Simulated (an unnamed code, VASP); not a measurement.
# HfSnCS2 in two plane-wave programs, part 2 of 2

Aim: how closely do two programs agree when they are given the same cell, functional and k mesh? Of the first pair: The structure shown is the start of the unnamed-code relaxation below; VASP solves that cell, so the two are compared at the walk's first step.

VASP 6.6.1 and the unnamed code.

So far: The structure; the unnamed code: relaxation, PBE with D3(BJ); VASP: single point, PBE with D3(BJ), start cell, pair 1.

## (4) Side by side

Known differences besides the potentials themselves: the unnamed code cuts the interaction across the vacuum, VASP repeats the sheet with a dipole correction (LDIPOL); the data sets hold 56 valence electrons in the unnamed code (on its PAW soft_1 files) and 40 in VASP; the cutoff is 420 eV in the unnamed code and 520 eV in VASP. Total energies have different zeros and are not compared.

Forces (eV/Å; atoms numbered as in POSCAR):

| atom | unnamed code x, y, z | VASP x, y, z |
| --- | --- | --- |
| Hf1 | 0.000, 0.000, -0.167 | 0.000, 0.000, -0.170 |
| S2 | 0.000, 0.000, 0.055 | 0.000, 0.000, -0.012 |
| S3 | 0.000, 0.000, 0.010 | 0.000, 0.000, 0.078 |
| Sn4 | 0.000, 0.000, -0.005 | 0.000, 0.000, -0.003 |
| C5 | 0.000, 0.000, 0.107 | 0.000, 0.000, 0.107 |

The forces differ by 25 meV/Å r.m.s., which is 44.4 % of the r.m.s. force of 0.056 eV/Å (both taken over all components). Where the cell holds vacuum, a pressure given here is an average over it and none of the material.

## (5) Further runs

Further runs change the set-up of one program: the unnamed code's method, potentials or start, or VASP's data sets, cutoff or form of LDA. The table gives that difference for each run.

| run | r.m.s. force difference (meV/Å) |
| --- | --- |
| as above | 25 |
| VASP with the data sets Hf_sv, S, Sn_sv_GW and C | 19 |

## (6) the unnamed code: relaxation, PBE with D3(BJ)

This run makes the geometry at which the two programs are then compared.

The structure compared here is the end of the unnamed-code relaxation.

This is the run of step 2 again, met here at its other cell.

## (7) VASP: single point, PBE with D3(BJ), relaxed cell, pair 2

The same cell, functional, mesh and smearing now go to VASP, with its own data sets.

File INCAR:

```
SYSTEM = HfSnCS2
PREC = Accurate
ENCUT = 520
EDIFF = 1E-06
NELM = 120
ISMEAR = -1
SIGMA = 0.02
LREAL = .FALSE.
ALGO = Normal
GGA = PE
IVDW = 12
NBANDS = 26
LASPH = .TRUE.
LORBIT = 11
LWAVE = .FALSE.
LCHARG = .FALSE.
ISIF = 2
LDIPOL = .TRUE.
IDIPOL = 3
DIPOL = 0.5 0.5 0.506
LVHAR = .TRUE.
GGA_COMPAT = .FALSE.
NELMDL = -8
KPAR = 2
```

File POSCAR:

```
HfSnCS2
1.0
    3.5924818134      0.0000000000      0.0000000000
   -1.7962409067      3.1111805130      0.0000000000
    0.0000000000      0.0000000000     39.8000000000
Hf S Sn C
1 2 1 1
Direct
    0.0000000000      0.0000000000      0.4551471741
    0.3333333333      0.6666666667      0.4922391418
    0.6666666667      0.3333333333      0.4184533432
    0.0000000000      0.0000000000      0.5811227904
    0.3333333333      0.6666666667      0.5831883042
```

File KPOINTS:

```
Automatic mesh
0
Gamma
6 6 1
0 0 0
```

PAW data sets: Hf_pv, S, Sn_d and C (PBE family, release 64).

The run is started by

```console
$ mpirun -np 2 vasp_std
```

Numbers of over 12 decimals in the logs are rounded to 6 here.

Log:

```text
[... set-up lines as in an earlier step ...]
 entering main loop
       N       E                     dE             d eps       ncg     rms          rms(c)
DAV:   1     0.292687591909E+03    0.29269E+03   -0.17042E+04   460   0.118E+03
DAV:   2     0.434483969464E+01   -0.28834E+03   -0.28153E+03   486   0.258E+02
DAV:   3    -0.363570254153E+02   -0.40702E+02   -0.40522E+02   464   0.105E+02
DAV:   4    -0.375924733159E+02   -0.12354E+01   -0.12315E+01   488   0.221E+01
[...]
DAV:  31    -0.332896287291E+02   -0.10135E-05   -0.34162E-08   242   0.818E-04    0.102E-03
DAV:  32    -0.332896297830E+02   -0.10539E-05   -0.32463E-08   264   0.816E-04    0.716E-04
DAV:  33    -0.332896299683E+02   -0.18526E-06   -0.49699E-09   218   0.415E-04
   1 F= -.34444180E+02 E0= -.34442907E+02  d E =-.254601E-02
```

Parts of OUTCAR (step 7):

```text
 Edisp (eV)   -1.15455

  Total      -0.31298    -0.31298    -0.22498    -0.00000    -0.00000    -0.00000
  in kB      -1.12727    -1.12727    -0.81032    -0.00000    -0.00000    -0.00000
  external pressure =       -1.02 kB  Pullay stress =        0.00 kB

 POSITION                                       TOTAL-FORCE (eV/Angst)
 -----------------------------------------------------------------------------------
      0.00000      0.00000     18.11486         0.000000      0.000000      0.000395
     -0.00000      2.07412     19.59112        -0.000000      0.000000     -0.068919
      1.79624      1.03706     16.65444         0.000000      0.000000      0.066626
      0.00000      0.00000     23.12869        -0.000000      0.000000      0.003130
     -0.00000      2.07412     23.21089         0.000000     -0.000000     -0.001232
 -----------------------------------------------------------------------------------
    total drift:                                0.000000     -0.000000      0.000001

  FREE ENERGIE OF THE ION-ELECTRON SYSTEM (eV)
  ---------------------------------------------------
  free  energy   TOTEN  =       -34.4441803170 eV

  energy  without entropy=      -34.4416343086  energy(sigma->0) =      -34.44290731

[... 1 part as in an earlier step ...]

[... 2 further parts left out ...]
[key lines of the parts left out:]
E-fermi :  -2.5872
```

## (8) Comparison

What differs besides the data sets and the points named for the pairs above, as far as they apply: the data sets hold 56 valence electrons in the unnamed code (on its PAW soft_1 files) and 40 in VASP. Total energies have different zeros and are not compared.

The two programs side by side:

| quantity | unnamed code | VASP | difference |
| --- | --- | --- | --- |
| gap on the k mesh (eV) | 0.061 | 0.061 | 0.000 |

Forces (eV/Å; atoms numbered as in POSCAR):

| atom | unnamed code x, y, z | VASP x, y, z |
| --- | --- | --- |
| Hf1 | 0.000, 0.000, 0.002 | 0.000, 0.000, 0.000 |
| S2 | 0.000, 0.000, -0.001 | 0.000, 0.000, -0.069 |
| S3 | 0.000, 0.000, -0.001 | 0.000, 0.000, 0.067 |
| Sn4 | 0.000, 0.000, 0.000 | 0.000, 0.000, 0.003 |
| C5 | 0.000, 0.000, 0.001 | 0.000, 0.000, -0.001 |

The forces differ by 25 meV/Å r.m.s., where the r.m.s. force is 0.001 eV/Å in the unnamed code and 0.025 eV/Å in VASP: the atoms lie near their places of rest in the unnamed code, so a percentage would say little (all taken over all components). A gap on the mesh is an upper bound, since the band edges may lie between its points; neither run holds spin-orbit coupling, which can move the band edges of a compound of Hf. Where the cell holds vacuum, a pressure given here is an average over it and none of the material.

## (9) Summary of results

| Property | Result |
| --- | --- |
| r.m.s. force difference (single point, PBE with D3(BJ), start cell, pair 1) | 25 meV/Å |
| r.m.s. force difference (single point, PBE with D3(BJ), relaxed cell, pair 2) | 25 meV/Å |

**Reading.** The r.m.s. force difference is 25 meV/Å (single point, PBE with D3(BJ), relaxed cell, pair 2), beyond the 12 meV/Å picked in this series as the mark of a large difference. The data sets hold unlike numbers of valence electrons (56 in the unnamed code and 40 in VASP), so part of the differences may come from the potentials. For single point, PBE with D3(BJ), start cell, pair 1, no further run moves any of the tabulated differences by more than a quarter of its size. What causes the difference of the single point, PBE with D3(BJ), relaxed cell, pair 2 pair stays open here. How closely two codes agree says nothing of how well the functional describes the real material.

[Lines on the potential files, build, host, timing and source positions are cut from VASP's logs without a mark.]

[Logs are printed without paths, hosts, clocks, repeated set-up lines and the standing remarks that a program may print on its own settings, such as how far it seeks lower states.]

[Hosts, paths, dates, database ids (printed as entryN), source tags and the programs' standing remarks are cut or masked in the printed files.]

[VASP runs that did not converge can be left out without a line of their own.]
